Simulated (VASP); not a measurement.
A run of VASP 6.6.1:

The input INCAR:

```
  PREC = Accurate
  ENCUT = 600
  EDIFF = 1E-6
  ISMEAR = -1
  SIGMA = 0.05
  LREAL = False
  LASPH = True
  NELM = 60
  ALGO = Normal
  ISIF = 3
  LWAVE = False
  LCHARG = False
  GGA = PE
  IVDW = 13
  IBRION = 2
  NSW = 40
  EDIFFG = -0.01
```

File KPOINTS:

```
regular mesh
0
Gamma
  7 7 4
```

The input POSCAR:

```
CaBeBC
1.0
    3.3087300000      0.0000000000      0.0000000000
   -1.6543600000      2.8654400000      0.0000000000
    0.0000000000      0.0000000000      5.1304400000
Ca Be B C
1 1 1 1
Direct
    0.3333300000      0.6666700000      0.5285500000
    0.0000000000      0.0000000000      0.9787300000
    0.6666700000      0.3333300000      0.1480200000
    0.6666700000      0.3333300000      0.8683300000
```

Potentials or basis: VASP PAW PBE potentials, release 64 (Ca_sv, Be, B, C).

Run with:

```bash
$ cat potpaw_PBE.64/Ca_sv/POTCAR potpaw_PBE.64/Be/POTCAR potpaw_PBE.64/B/POTCAR potpaw_PBE.64/C/POTCAR > POTCAR
$ mpirun -np 1 vasp_std > vasp.out
```

Hardware: 1 thread of Intel(R) Xeon(R) Platinum 8488C (Sapphire Rapids) (shared host).

Task: Estimate the wall time of this run.

Result: Run time: 2.2 min on 1 thread of Intel(R) Xeon(R) Platinum 8488C (Sapphire Rapids), on a shared host, peak memory 0.22 GiB. Counts: scf iterations 48, k points 60, ion steps 7.
